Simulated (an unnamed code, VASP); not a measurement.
**CF (F-CC-F chair monolayer) in two plane-wave programs**

One calculation is typed for both programs; each brings its own data sets. How far apart do they land? The structure shown is the end of the unnamed-code relaxation below.

Method: plane waves, with VASP 6.6.1 beside it; PBE with D3(BJ), in the unnamed code.

### Step 1. The structure

The cell holds 4 atoms: 2 F and 2 C. Its edges and angles: a = 2.598 Å, b = 2.598 Å, c = 30.133 Å, α = 90.0°, β = 90.0°, γ = 120.0°. Vacuum lies along c. The height across the vacuum is the one that the program set for its solve, not the one typed.

### Step 2. The unnamed code: relaxation, PBE with D3(BJ)

The unnamed code runs on its default PAW (the set named soft_2) files.

This run makes the geometry at which the two programs are then compared.

Input file input.yaml:

```yaml
crystal:
  lattice:
    - [2.508, 0.0, 0.0]
    - [-1.254, 2.1719917127, 0.0]
    - [0.0, 0.0, 21.1666666667]
  atoms:
    - { symbol: F, position: [0.6666666667, 0.3333333333, 0.4251968504] }
    - { symbol: C, position: [0.6666666667, 0.3333333333, 0.4880314961] }
    - { symbol: C, position: [0.3333333333, 0.6666666667, 0.5119685039] }
    - { symbol: F, position: [0.3333333333, 0.6666666667, 0.5748031496] }
  periodic: [true, true, false]
kpoints:
  mp_grid: { grid: [18, 18, 1] }
hamiltonian:
  xc: pbe
  dispersion: d3bj
scf:
  occupations: { method: fermi_dirac, width: 0.05 }
  convergence: { dr2_threshold: 1.0e-09 }
relax:
  f_tol: 0.004
  max_steps: 90
  cell: {}
output:
  write_potential: true
  write_density: true
  volumetric_format: npy
```

Run with:

```console
$ dft run input.yaml --threads 4 --pin off --max-ram 6144MiB --backend cpu --events-out ev --progress --plain --runs-dir out
```

Numbers of over 12 decimals in the logs are rounded to 6 here.

Log:

```text
Warning: crystal.periodic: the lattice vector that does not repeat stood 0.000° off the slab's normal, 21.167 Å along it as the deck builds it. The run solves the slab on a vector along the normal, 30.133 Å long, with every atom where it was (on the deck's vector they left 18.00 Å outside them, and the widest stretch free of ions among them is 1.33 Å). A fractional position that the run reports is one of the run's ce [...]
Warning: relax.cell: scf.convergence.dr2_threshold = 1e-9 eV is looser than the 2.30732254456e-10 eV advised for a relaxation that steers and ends on the stress (1e-10 eV for each atom of the cell: 4, times the square of relax.cell.stress_2d_tol = 0.05 N/m over 13.2 Å (the atoms' height at the walk's start and 5 Å past either face), 3.797e-2 GPa, over a crystal's default 0.05). What an SCF threshold leaves in a stress goes as its square root, and in the free energy as the threshold itself, and one threshold admits the most on a small cell: [figures from the program's tests cut] Set scf.convergence.dr2_threshold to 2.30732254456e-10 eV or tighter. [rest of the remark cut]
crystal.periodic: the lattice vector that does not repeat stood 0.000° off the slab's normal, 21.167 Å along it as the deck builds it. The run solves the slab on a vector along the normal, 30.133 Å long, with every atom where it was (on the deck's vector they left 18.00 Å outside them, and the widest stretch free of ions among them is 1.33 Å). A fractional position that the run reports is one of the run's cell, which [...]
Engine: dft, aarch64-unknown-linux-gnu
Pseudopotentials: kind: paw
Pseudopotential: F, paw, valence charge 7, recommended cutoff 420 eV (normal), F.paw
Pseudopotential: C, paw, valence charge 4, recommended cutoff 420 eV (normal), C.paw
Functional definition: PBE
  parameter kappa = 0.804
  parameter beta = 0.066725
  exchange = pbe_x(kappa = kappa, mu = beta*pi^2/3)
  correlation = pbe_c(beta = beta)
Crystal: 4 atoms, lattice volume = 164.147 Å³
Basis set: ecut = 420 eV, 3215 PW (Γ), exchange–correlation on 36×36×432 points (8 copies of the dense FFT grid, shifted against one another)
[...]
SCF 8 converged in 6 iterations: F = -2116.608511 eV  dr2 = 2.96e-10
relax step   8: F+E_penalty+E_count = -2116.60851061 eV  Δ(F+E_penalty+E_count) = +4.747e-4 eV  max|allowed force component| = 9.503e-4 eV/Å  Δτ_max = 0.0001 Å  P = +0.107 N/m  Ω = 176.004 Å³  energy of the carried Pulay correction = -1.658e-3 eV  fix = [c, alpha, beta]  reactions: c +0.000 N/m  (6 SCF iters, accepted)
[...]
relax step   9: F+E_penalty+E_count = -2116.60829773 eV  Δ(F+E_penalty+E_count) = +2.129e-4 eV  max|allowed force component| = 8.700e-4 eV/Å  Δτ_max = 0.0001 Å  P = -0.004 N/m  Ω = 176.148 Å³  energy of the carried Pulay correction = -1.886e-3 eV  fix = [c, alpha, beta]  reactions: c -0.000 N/m  (5 SCF iters, accepted)
[...]
relax step  10: F+E_penalty+E_count = -2116.61015183 eV  Δ(F+E_penalty+E_count) = -1.854e-3 eV  max|allowed force component| = 1.297e-3 eV/Å  Δτ_max = 0.0000 Å  P = +0.022 N/m  Ω = 176.148 Å³  fix = [c, alpha, beta]  reactions: c +0.000 N/m  stress off target by 2.19e-2 N/m on what of the cell is left free  SCF on the basis re-selected at this cell (its energy is not comparable with the rows above)  (5 SCF iters)
basis re-selected at this cell: Δ(F+E_penalty+E_count) = -1.854e-3 eV, ΔP = +0.026 N/m vs the last step (what re-selecting the basis moved, of the pressure what is left beyond the Pulay correction that the steps carried, after the strain that the cell walked since its last selection, with what the two solves' SCF thresholds leave and, on support functions, any second-order correction that the steps lacked; it is no m [...]
WARN: The output density's exchange-correlation potential varies sharply where the density is thin. Do not read a vacuum level from v_tot or v_xc, or from such a field of the output density. On a cell that repeats whose density bears no net charge and no dipole along the vacuum's axis use v_es (v_loc + v_h of the components); under efield.dipole_correction with no amplitude use v_es + v_field, which holds any externa [...]
SCF converged after 5 iterations
an eigenvalue changed by more than its tolerance at an iteration that met the thresholds in force, so the SCF went on 1 time: the last check found none over its tolerance
Free energy (F): -2116.610152 eV
Harris-Foulkes:  -2116.610152 eV  (|F-HF|=2.06e-9)
Internal energy: -2116.610152 eV  (E = F + TS)
E sigma→0 (E₀):  -2116.610152 eV
Fermi energy:    -6.065417 eV
--- Per-component energies (eV) ---
  E_band       = -382.200174
  E_kinetic    = 591.488442
  E_local      = -46015.349369  (includes V_loc(G=0)·N_el)
  E_nonlocal   = 199.519296
  E_hartree    = 22654.156553
  E_xc         = -254.074397
  E_vxc        = -321.672594  (∫ρ·V_xc dr)
  E_paw        = -598.728841  (= ΣΔE_a)
  E_vpaw       = -144.503323  (= ΣTr[D̂ρ^β])
  E_aug_tail   = 0.004139  (compensation charges beyond the density's cutoff)
  E_ewald      = 21306.670503
  E_disp       = -0.296478  (pairwise vdW)
  E_smearing   = -0.000000  (= −TS)
  E_closure    = -0.000000  (closes the sum)
  Σ components = -2116.610152   (vs F -2116.610152, Δ=0.00e0)
--- Forces (eV/Å), atoms counted from 1 ---
  atom   1  F      0.00000000    -0.00000000    -0.00036315
  atom   2  C     -0.00000000     0.00000000    -0.00129748
  atom   3  C      0.00000000    -0.00000000     0.00129748
  atom   4  F     -0.00000000     0.00000000     0.00036315
  max |Σ_I F_I| component: 3.70e-17 eV/Å
--- 2D stress c σ (N/m, compression-positive) ---
        0.021925      -0.000000      -0.000000
       -0.000000       0.021925      -0.000000
       -0.000000      -0.000000       0.000000
  P = ½ c Tr σ = 0.0219 N/m
--- Band table (eV; the first three rows and the last of 37) ---
  k-point 0: bands = ["-33.2908", "-32.7916", "-24.0286", "-16.7631", "-13.7715", "-11.9499", "-11.9499", "-10.7984", "-10.7984", "-7.6941", "-7.6941", "-4.4906", "-0.2912", "-0.2912", "-0.2887"]
  k-point 1: bands = ["-33.2633", "-32.7719", "-23.9809", "-16.7375", "-13.7939", "-12.1616", "-12.0176", "-10.8533", "-10.8095", "-7.9140", "-7.7713", "-4.3121", "-0.2988", "-0.1651", "-0.0817"]
  k-point 2: bands = ["-33.1833", "-32.7146", "-23.8382", "-16.6645", "-13.8678", "-12.7370", "-12.2075", "-11.0119", "-10.8442", "-8.4536", "-7.9706", "-3.8980", "-0.2453 (-0.2454°)", "0.0919", "0.2634"]
  k-point 36: bands = ["-32.0786", "-32.0786", "-19.3652", "-19.3652", "-17.0359", "-14.8452", "-14.8452", "-12.7346", "-11.3633", "-11.3633", "-10.6950", "1.2580", "1.2580", "3.2846", "4.8211"]
  ° read free of the cell's end (the report's vacuum.weakly_bound_levels)
--- Relaxed structure (8 steps of the walk, 8 accepted, 2 SCFs on fresh bases) ---
  F+E_penalty+E_count = -2116.61015183 eV   max|allowed force component| = 1.297e-3 eV/Å   (the final SCF, on the basis selected at the relaxed cell)
  cell:  # Å, volume = 176.1483 Å³
    - [2.598067, 0, 0]
    - [-1.299033, 2.249992, 0]
    - [0, 0, 30.133333]
  atoms:
    - { symbol: F, position: [0.666667, 0.333333, 0.297537] }
    - { symbol: C, position: [0.666667, 0.333333, 0.343050] }
    - { symbol: C, position: [0.333333, 0.666667, 0.359384] }
    - { symbol: F, position: [0.333333, 0.666667, 0.404897] }
```

Run time: 13 s. Hardware: 4 threads of Arm Neoverse V2, shared host.

### Step 3. VASP: single point, PBE with D3(BJ)

The same cell, functional, mesh and smearing now go to VASP, with its own data sets.

Lines of VASP's logs that name or quote its potential files are left out.

Input file INCAR:

```
SYSTEM = CF
PREC = Accurate
ENCUT = 520
EDIFF = 1E-06
NELM = 120
ISMEAR = -1
SIGMA = 0.05
LREAL = .FALSE.
ALGO = Normal
GGA = PE
IVDW = 12
NBANDS = 17
LORBIT = 11
LWAVE = .FALSE.
LCHARG = .FALSE.
ISIF = 2
LDIPOL = .TRUE.
IDIPOL = 3
DIPOL = 0.5 0.5 0.351
LVHAR = .TRUE.
LASPH = .TRUE.
GGA_COMPAT = .FALSE.
EFERMI = MIDGAP
NELMDL = -8
```

Input file POSCAR:

```
CF
1.0
    2.5980665292      0.0000000000      0.0000000000
   -1.2990332646      2.2499916150      0.0000000000
    0.0000000000      0.0000000000     30.1333333328
F C
2 2
Direct
    0.6666666667      0.3333333333      0.2975368365
    0.3333333333      0.6666666667      0.4048967918
    0.6666666667      0.3333333333      0.3430497056
    0.3333333333      0.6666666667      0.3593839227
```

Input file KPOINTS:

```
Automatic mesh
0
Gamma
18 18 1
0 0 0
```

PAW data sets: F and C (PBE family, release 64).

Run with:

```console
$ mpirun -np 1 vasp_std
```

Log:

```text
[banner, memory and clock lines left out]
running    1 mpi-ranks, on    1 nodes
 distrk:  each k-point on    1 cores,    1 groups
 distr:  one band on    1 cores,    1 groups

 POSCAR found type information on POSCAR F C
 POSCAR found :  2 types and       4 ions
 LDA part: xc-table for (Slater+PW92), standard interpolation
 POSCAR, INCAR and KPOINTS ok, starting setup
 FFT: planning ... GRIDC
 FFT: planning ... GRID_SOFT
 FFT: planning ... GRID
 WAVECAR not read
 entering main loop
       N       E                     dE             d eps       ncg     rms          rms(c)
DAV:   1     0.195404280546E+03    0.19540E+03   -0.98193E+03  1410   0.100E+03
DAV:   2    -0.740678788649E+01   -0.20281E+03   -0.18708E+03  1778   0.241E+02
DAV:   3    -0.258907945806E+02   -0.18484E+02   -0.18278E+02  1636   0.922E+01
DAV:   4    -0.261244404395E+02   -0.23365E+00   -0.23318E+00  1854   0.115E+01
DAV:   5    -0.261272262440E+02   -0.27858E-02   -0.27834E-02  1656   0.117E+00
DAV:   6    -0.261273024932E+02   -0.76249E-04   -0.76206E-04  1739   0.175E-01
DAV:   7    -0.261273050789E+02   -0.25857E-05   -0.25847E-05  1809   0.275E-02
DAV:   8    -0.261273051803E+02   -0.10135E-06   -0.10127E-06  1625   0.488E-03    0.795E+00
DAV:   9    -0.253445031943E+02    0.78280E+00   -0.16426E+00  1694   0.124E+01    0.424E+00
DAV:  10    -0.252200767784E+02    0.12443E+00   -0.25727E-01  1748   0.461E+00    0.165E+00
DAV:  11    -0.252209365516E+02   -0.85977E-03   -0.65751E-02  1735   0.236E+00    0.355E-01
DAV:  12    -0.252203858347E+02    0.55072E-03   -0.71672E-03  1831   0.928E-01    0.141E-01
DAV:  13    -0.252203261879E+02    0.59647E-04   -0.17206E-03  1802   0.349E-01    0.243E-02
DAV:  14    -0.252203657317E+02   -0.39544E-04   -0.74226E-05  1644   0.832E-02    0.115E-02
DAV:  15    -0.252204056745E+02   -0.39943E-04   -0.14407E-05  1685   0.372E-02    0.464E-03
DAV:  16    -0.252204255973E+02   -0.19923E-04   -0.23523E-06  1746   0.113E-02    0.208E-03
DAV:  17    -0.252204590706E+02   -0.33473E-04   -0.25696E-06  1698   0.101E-02    0.116E-03
DAV:  18    -0.252204732197E+02   -0.14149E-04   -0.62644E-07  1602   0.496E-03    0.112E-03
DAV:  19    -0.252204825040E+02   -0.92843E-05   -0.56652E-07  1563   0.398E-03    0.332E-04
DAV:  20    -0.252204851282E+02   -0.26242E-05   -0.75218E-08  1534   0.149E-03    0.345E-04
DAV:  21    -0.252204863943E+02   -0.12662E-05   -0.31506E-08  1416   0.127E-03    0.119E-04
DAV:  22    -0.252204869035E+02   -0.50916E-06   -0.68743E-09  1415   0.560E-04
   1 F= -.25516998E+02 E0= -.25516998E+02  d E =-.915850E-15
```

Parts of OUTCAR (step 3):

```text
ion  position               nearest neighbor table
   1  0.667  0.333  0.298-   3 1.37
   2  0.333  0.667  0.405-   4 1.37
   3  0.667  0.333  0.343-   1 1.37   4 1.58   4 1.58   4 1.58
   4  0.333  0.667  0.359-   2 1.37   3 1.58   3 1.58   3 1.58

  LATTYP: Found a hexagonal cell.
 ALAT       =     2.5980665292
 C/A-ratio  =    11.5983686307

 Subroutine GETGRP returns: Found 12 space group operations
 (whereof  6 operations were pure point group operations)

The static configuration has the point symmetry C_3v.
 The point group associated with its full space group is D_3d.

 Found     37 irreducible k-points:

   k-points           NKPTS =     37   k-points in BZ     NKDIM =     37   number of bands    NBANDS=     17

   dimension x,y,z NGX =    20 NGY =   20 NGZ =  224
   dimension x,y,z NGXF=    40 NGYF=   40 NGZF=  448

   ENCUT  =  520.0 eV  38.22 Ry    6.18 a.u.   4.83  4.83 56.03*2*pi/ulx,y,z

   NELECT =      22.0000    total number of electrons

 k-points in reciprocal lattice and weights: Automatic mesh
   0.00000000  0.00000000  0.00000000       0.003
   0.05555556  0.00000000  0.00000000       0.019
   0.11111111  0.00000000  0.00000000       0.019
   0.16666667  0.00000000  0.00000000       0.019
   0.22222222  0.00000000  0.00000000       0.019
   0.27777778  0.00000000  0.00000000       0.019
   0.33333333  0.00000000  0.00000000       0.019
   0.38888889  0.00000000  0.00000000       0.019
   0.44444444  0.00000000  0.00000000       0.019
[...]
0.33333333  0.27777778  0.00000000       0.037
   0.33333333  0.33333333  0.00000000       0.006

 dipolmoment           0.000000      0.000000      0.000001 electrons x Angstroem

 average (electrostatic) potential at core
       1 -85.5953       2 -85.5953       3 -61.8398       4 -61.8398

 E-fermi :  -4.3011

 k-point     1 :       0.0000    0.0000    0.0000
  band No.  band energies     occupation
    ...
      7     -10.1233      2.00000
      8      -8.9508      2.00000
      9      -8.9508      2.00000
     10      -5.8800      2.00000
     11      -5.8800      2.00000
     12      -2.7222      0.00000
     13       1.4915      0.00000
     14       1.4915      0.00000
     15       1.6242      0.00000
     16       1.7494      0.00000
    ...

 k-point     2 :       0.0556    0.0000    0.0000
  band No.  band energies     occupation
    ...
      7     -10.1919      2.00000
      8      -9.0054      2.00000
      9      -8.9619      2.00000
     10      -6.0980      2.00000
     11      -5.9565      2.00000
     12      -2.5434      0.00000
     13       1.5072      0.00000
     14       1.7011      0.00000
     15       1.7287      0.00000
     16       1.8509      0.00000
    ...

 k-point     3 :       0.1111    0.0000    0.0000
  band No.  band energies     occupation
    ...
      7     -10.3842      2.00000
      8      -9.1632      2.00000
      9      -8.9965      2.00000
     10      -6.6329      2.00000
     11      -6.1532      2.00000
     12      -2.1288      0.00000
     13       1.5592      0.00000
     14       1.9971      0.00000
     15       2.1653      0.00000
     16       2.2792      0.00000
    ...

 Edisp (eV)   -0.29651

  Total      -0.04401    -0.04401     0.98563     0.00000    -0.00000    -0.00000
  in kB      -0.40029    -0.40029     8.96492     0.00000    -0.00000    -0.00000
  external pressure =        2.72 kB  Pullay stress =        0.00 kB

  energy-cutoff  :      520.00
  volume of cell :      176.15
      direct lattice vectors                 reciprocal lattice vectors
     2.598066529  0.000000000  0.000000000     0.384901614  0.222223050  0.000000000
    -1.299033265  2.249991615  0.000000000     0.000000000  0.444446101  0.000000000
     0.000000000  0.000000000 30.133333333     0.000000000  0.000000000  0.033185841

 POSITION                                       TOTAL-FORCE (eV/Angst)
 -----------------------------------------------------------------------------------
      1.29903      0.75000      8.96578        -0.000000     -0.000000     -0.390288
     -0.00000      1.49999     12.20089         0.000000     -0.000000      0.390288
      1.29903      0.75000     10.33723        -0.000000      0.000000      0.337551
     -0.00000      1.49999     10.82944         0.000000      0.000000     -0.337551
 -----------------------------------------------------------------------------------
    total drift:                                0.000000      0.000000      0.000056

  FREE ENERGIE OF THE ION-ELECTRON SYSTEM (eV)
  ---------------------------------------------------
  free  energy   TOTEN  =       -25.5169982169 eV

  energy  without entropy=      -25.5169982169  energy(sigma->0) =      -25.51699822

 vacuum level on the upper side and lower side of the slab         1.909         1.909

 total charge
# of ion       s       p       d       tot
------------------------------------------
    1        1.753   4.367   0.000   6.120
    2        1.753   4.367   0.000   6.120
    3        0.826   1.631   0.000   2.458
    4        0.826   1.631   0.000   2.458
--------------------------------------------------
tot          5.159  11.997   0.000  17.157

[... 3 further parts left out ...]
```

### Step 4. Differences

Known differences besides the potentials themselves: the unnamed code cuts the interaction across the vacuum, VASP repeats the sheet with a dipole correction (LDIPOL); the cutoff is 420 eV in the unnamed code and 520 eV in VASP. Total energies have different zeros and are not compared.

Compared:

```tsv
quantity	unnamed code	VASP	difference
gap on the k mesh (eV)	3.204	3.158	+0.046
```

Forces (eV/Å; atoms numbered as in POSCAR):

```tsv
atom	unnamed code x, y, z	VASP x, y, z
F1	0.000, 0.000, 0.000	0.000, 0.000, -0.390
F2	0.000, 0.000, 0.000	0.000, 0.000, 0.390
C3	0.000, 0.000, -0.001	0.000, 0.000, 0.338
C4	0.000, 0.000, 0.001	0.000, 0.000, -0.338
```

The forces differ by 211 meV/Å r.m.s., where the r.m.s. force is 0.001 eV/Å in the unnamed code and 0.211 eV/Å in VASP: the atoms lie near their places of rest in the unnamed code, so a percentage would say little (all taken over all components). A gap on the mesh is an upper bound, since the band edges may lie between its points. Where the cell holds vacuum, a pressure given here is an average over it and none of the material.

### Step 5. Summary of results

- r.m.s. force difference (single point, PBE with D3(BJ)): 100 % of the r.m.s. force
- difference in gap on the k mesh (single point, PBE with D3(BJ)): 0.046 eV

**Reading.** The r.m.s. force difference is 100 % of the r.m.s. force (single point, PBE with D3(BJ)), beyond the 3 % picked in this series as the mark of a large difference. What causes the difference of the single point, PBE with D3(BJ) pair stays open here. How closely two codes agree says nothing of how well the functional describes the real material.

[Lines on the potential files, build, host, timing and source positions are cut from VASP's logs without a mark.]

[Logs are printed without paths, hosts, clocks, repeated set-up lines and the standing remarks that a program may print on its own settings, such as how far it seeks lower states.]

[Hosts, paths, dates, database ids (printed as entryN), source tags and the programs' standing remarks are cut or masked in the printed files.]

[VASP runs that did not converge can be left out without a line of their own.]
